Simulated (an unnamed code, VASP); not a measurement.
# Cross-check of TiSe2 between VASP and the unnamed code

Wanted: the spread between two codes on one cell, functional and k mesh. The cell is taken from a series of runs on this material, whose earlier steps may have relaxed, scaled, displaced or heated it; both programs get it as it stands.

Method: plane waves, with VASP 6.6.1 beside it; PBEsol, in the unnamed code.

**1. The structure**

The cell holds 3 atoms: 1 Ti and 2 Se. Cell: a = 3.466 Å, b = 3.571 Å, c = 29.927 Å, α = 90.0°, β = 90.0°, γ = 119.0°. Vacuum lies along c.

Coordinates:

```cif
data_structure
_symmetry_space_group_name_H-M 'P 1'
_symmetry_Int_Tables_number 1
_cell_length_a 3.4660
_cell_length_b 3.5705
_cell_length_c 29.9272
_cell_angle_alpha 90.000
_cell_angle_beta 90.000
_cell_angle_gamma 119.037
_cell_volume 323.81
loop_
_atom_site_label
_atom_site_type_symbol
_atom_site_fract_x
_atom_site_fract_y
_atom_site_fract_z
_atom_site_occupancy
Ti1 Ti 0.00000 0.00000 0.33414 1
Se2 Se 0.33066 0.66133 0.38495 1
Se3 Se 0.66934 0.33867 0.28334 1
```

**2. The unnamed code: zone-centre phonons, PBEsol**

The unnamed code runs on its PAW soft_1 files.

Second derivatives magnify differences that forces hide, and they need a tight electronic threshold.

input.yaml

```yaml
crystal:
  lattice:
    - [3.466020114, 0.0, 0.0]
    - [-1.733010057, 3.1217279275, 0.0]
    - [0.0, 0.0, 29.9272]
  atoms:
    - { symbol: Ti, position: [0.0, 0.0, 0.3341441899] }
    - { symbol: Se, position: [0.3306640663, 0.6613281325, 0.3849524046] }
    - { symbol: Se, position: [0.6693359337, 0.3386718675, 0.2833359752] }
  periodic: [true, true, false]
kpoints:
  mp_grid: { grid: [15, 15, 1] }
hamiltonian:
  xc: pbesol
  pseudopotentials: { kind: paw, paw: { folder: soft_1 }, xc_functional: pbe }
scf:
  occupations: { method: methfessel_paxton, width: 0.2 }
output:
  eigenvalues: true
phonons:
  method: dfpt
```

Started as:

```console
$ dft run input.yaml --threads 4 --pin off --max-ram 16384MiB --backend cpu --events-out ev --progress --plain --runs-dir out
```

Numbers of over 12 decimals in the logs are rounded to 6 here.

Log:

```text
Warning: crystal.symmetry: narrowed to the stabiliser of the run's FFT grids — unitary ops 4 → 2. A phonons.method: dfpt run fills in the rows of the dynamical matrix that it does not solve by its symmetry operations, which is exact only for operations that map its FFT grids onto themselves: filled in by any other, the frequencies could depend on the order in which like atoms are typed, or, by more than the grids' own error, on where the crystal sits among the grids' points. Excluded: 2 operations. The run can therefore solve more perturbations, solve them on more k-points, or both, and cost more. [rest of the remark cut]
Engine: dft, aarch64-unknown-linux-gnu
Pseudopotentials: kind: paw
Pseudopotential: Ti, paw, valence charge 12, recommended cutoff 420 eV (normal), soft_1/Ti.paw
Pseudopotential: Se, paw, valence charge 16, recommended cutoff 420 eV (normal), soft_1/Se.paw
Functional definition: PBEsol
  exchange = pbesol_x
  correlation = pbesol_c
Crystal: 3 atoms, lattice volume = 323.811 Å³
Basis set: ecut = 420 eV, 6267 PW (Γ), exchange–correlation on 48×48×432 points (8 copies of the dense FFT grid, shifted against one another)
Bands: 27, of which v1, the nominal top of the filled ones, is band 22 counted from 1 (21 counted from 0)
Symmetry: 4 space group operations
k-points: 64 of 225 (irreducible under 2 space group operations, time reversal used)
Non-local potential: Ti, projectors of the file, l = 0: 3, l = 1: 2, l = 2: 3, l = 3: 1
Non-local potential: Se, projectors of the file, l = 0: 2, l = 1: 2, l = 2: 3, l = 3: 1
PAW form: soft (Blöchl's): semilocal exchange-correlation on the pseudo side does not see the compensation charge
PAW frozen core: Ti, regenerated for the run's functional, and the local potential with it (the file was generated under x = pbe(κ = 0.804, μ = 0.219515), c = pbe(β = 0.066725))
PAW frozen core: Se, regenerated for the run's functional, and the local potential with it (the file was generated under x = pbe(κ = 0.804, μ = 0.219515), c = pbe(β = 0.066725))
PAW one-centre angular grid: Ti, 590 points (default); XC on 64 Gauss nodes
PAW one-centre angular grid: Se, 590 points (default); XC on 64 Gauss nodes
Initial density: superposition of atomic densities (neutral atoms: chi_scale 0, normalization atom)
Initial wavefunctions: pseudopotential atomic-orbital guess
Functional: x = pbesol(κ = 0.804, μ = 0.123457), c = pbesol(β = 0.046)
SCF iter   1: F=—  HF=-13326.229750 eV  |F-HF|=—  |Δ(HF+E_count)|=         —  Δρ=2.38e-2  dr2=2.23e0  ethr=3.10e-3  ⟨swp⟩=11.3  Hψ=10020  notcnv=0
preconditioner: auto → LDOS  [insulator: Δε(μ)=0.143 eV  Ē_g=7.648 eV  σ=0.200 eV  W_gap=0.51  n_scr=18 (ndim 8)  ℏωp=8.3 eV  f_vac=0.767  D(μ)=0.33/eV (n_scr^D=4)  ε∞_Penn≈2.2  β→1.0]
SCF iter   2: F=—  HF=-13327.233425 eV  |F-HF|=—  |Δ(HF+E_count)|=    1.00e0  S|Δr|=    0.00e0  Δρ=5.11e-2  dr2=1.16e1  ethr=3.10e-3  ⟨swp⟩=4.3  Hψ=4942  notcnv=0  defer=6  recentre
SCF iter   3: F=—  HF=-13325.720210 eV  |F-HF|=—  |Δ(HF+E_count)|=    1.51e0  S|Δr|=    0.00e0  Δρ=1.02e-2  dr2=4.42e-1  ethr=3.10e-3  ⟨swp⟩=4.0  Hψ=4466  notcnv=0  defer=6
SCF iter   4: F=—  HF=-13325.648247 eV  |F-HF|=—  |Δ(HF+E_count)|=   7.20e-2  S|Δr|=    0.00e0  Δρ=2.02e-3  dr2=1.78e-2  ethr=1.00e-3  ⟨swp⟩=2.6  Hψ=3023  notcnv=0  defer=4
SCF iter   5: F=—  HF=-13325.641083 eV  |F-HF|=—  |Δ(HF+E_count)|=   7.16e-3  S|Δr|=    0.00e0  Δρ=2.48e-4  dr2=1.50e-4  ethr=4.06e-5  ⟨swp⟩=3.0  Hψ=2801  notcnv=0  defer=4
SCF iter   6: F=—  HF=-13325.641121 eV  |F-HF|=—  |Δ(HF+E_count)|=   3.85e-5  S|Δr|=    0.00e0  Δρ=6.19e-5  dr2=1.36e-5  ethr=3.41e-7  ⟨swp⟩=3.3  Hψ=3983  notcnv=0  defer=4
SCF iter   7: F=—  HF=-13325.641123 eV  |F-HF|=—  |Δ(HF+E_count)|=   2.27e-6  S|Δr|=    0.00e0  Δρ=2.20e-5  dr2=1.45e-6  ethr=3.09e-8  ⟨swp⟩=2.8  Hψ=3424  notcnv=0  defer=4
SCF iter   8: F=—  HF=-13325.641180 eV  |F-HF|=—  |Δ(HF+E_count)|=   5.62e-5  S|Δr|=    0.00e0  Δρ=3.66e-6  dr2=5.32e-8  ethr=3.29e-9  ⟨swp⟩=3.2  Hψ=3674  notcnv=0  defer=4
SCF iter   9: F=—  HF=-13325.641180 eV  |F-HF|=—  |Δ(HF+E_count)|=   2.58e-8  S|Δr|=    0.00e0  Δρ=4.85e-7  dr2=7.26e-10  ethr=1.21e-10  ⟨swp⟩=3.8  Hψ=3751  notcnv=0  defer=4
SCF iter  10: F=—  HF=-13325.641180 eV  |F-HF|=—  |Δ(HF+E_count)|=   4.02e-9  S|Δr|=    0.00e0  Δρ=8.06e-8  dr2=1.32e-11  ethr=1.65e-12  ⟨swp⟩=3.2  Hψ=3529  notcnv=0  defer=4
SCF iter  11: F=-13325.641180 eV  HF=-13325.641180 eV  |F-HF|=6.37e-11  |Δ(HF+E_count)|=  8.88e-10  S|Δr|=    0.00e0  Δρ=1.86e-8  dr2=1.28e-12  ethr=1.00e-12  ⟨swp⟩=13.1  Hψ=11842  notcnv=0
SCF 1 converged in 11 iterations: F = -13325.641180 eV  dr2 = 1.28e-12
  greatest PAW one-centre occupation: 1.000 electrons in one spin orbital (limit 2), on the Se atom at site 2 (counted from 0), in its partial waves of l = 2
DFPT response loops at Γ: preconditioner auto → none (partly filled bands, converged f_vac=0.774); β = 0.50; Broyden in place of MSR1
SCF converged after 11 iterations
Stability not checked: this state was not tested for a lower state beside it, because cold or Methfessel-Paxton smearing, or corrected tetrahedra, fill the levels in a way that the test cannot read (fill_not_monotonic; see scf.lower_state_search)
Free energy (F): -13325.641180 eV
Harris-Foulkes:  -13325.641180 eV  (|F-HF|=6.37e-11)
Internal energy: -13325.643140 eV  (E = F + TS)
E sigma→0 (E₀):  -13325.641670 eV
Entropy (-TS):   0.001961 eV (0.654 meV/atom)
Fermi energy:    -5.381941 eV
--- Per-component energies (eV) ---
  E_band       = -1580.511696
  E_kinetic    = 500.630695
  E_local      = -101548.202063  (includes V_loc(G=0)·N_el)
  E_nonlocal   = -644.800403
  E_hartree    = 50493.825544
  E_xc         = -284.418338
  E_vxc        = -325.612138  (∫ρ·V_xc dr)
  E_paw        = -5188.775846  (= ΣΔE_a)
  E_vpaw       = -550.178021  (= ΣTr[D̂ρ^β])
  E_aug_tail   = -0.000813  (compensation charges beyond the density's cutoff)
  E_ewald      = 43343.941795
  E_core_change = 2.156288  (= ΣΔE_core)
  E_smearing   = 0.001961  (= −TS)
  E_closure    = -0.000000  (closes the sum)
  Σ components = -13325.641180   (vs F -13325.641180, Δ=0.00e0)
--- Band table (eV; the first three rows and the last of 64) ---
  k-point 0: bands = [... 18 lower, -7.5362, -6.7309, -5.0604, -5.0397, -4.8710, -4.7649, -4.5314, -1.8302, ... 1 higher]
  k-point 1: bands = [... 18 lower, -7.5202, -6.5819, -5.7225, -5.2283, -4.8624, -4.4289, -4.3239, -2.1154, ... 1 higher]
  k-point 2: bands = [... 18 lower, -7.4793, -6.6296, -6.3541, -5.6076, -4.9182, -4.1200, -4.0624, -2.6011, ... 1 higher]
  k-point 63: bands = [... 18 lower, -8.1482, -7.9939, -7.8040, -7.0150, -4.5650, -4.0892, -3.6862, -2.8792, ... 1 higher]
--- Phonons (Γ-DFPT): 9 representative perturbations + reference, on 64 of 225 k-points (Σ response iterations 43) ---
  ASR residual: 2.736e-5 → 0.000e0 eV/Å²; symmetrization residual: 1.756e-5 eV/Å²
  The last average, over the group as it would stand without the narrowing to the FFT grids, took up to 4.278e-6 eV/Å² of the zone centre's force constants
  ASR residual per site (eV/Å²): 2.61e-5 1.66e-5 2.74e-5
  Γ frequencies (cm⁻¹): 0.00 0.00 0.00 122.72 134.47 135.78 138.00 189.74 294.24
  non-analytic LO–TO correction: not included (Born effective charges unavailable; polar crystals: no LO–TO splitting at Γ)
```

It took 5.1 min on 4 threads of Arm Neoverse N1, shared host; peak memory 2.1 GiB.

The column dr2 measures how far the density is from self-consistency, as an energy; F and HF (Harris–Foulkes) agree once it is small.

(Continued in part 2 of 2.)

[Lines on the potential files, build, host, timing and source positions are cut from VASP's logs without a mark.]

[Logs are printed without paths, hosts, clocks, repeated set-up lines and the standing remarks that a program may print on its own settings, such as how far it seeks lower states.]

[Hosts, paths, dates, database ids (printed as entryN), source tags and the programs' standing remarks are cut or masked in the printed files.]

[VASP runs that did not converge can be left out without a line of their own.]
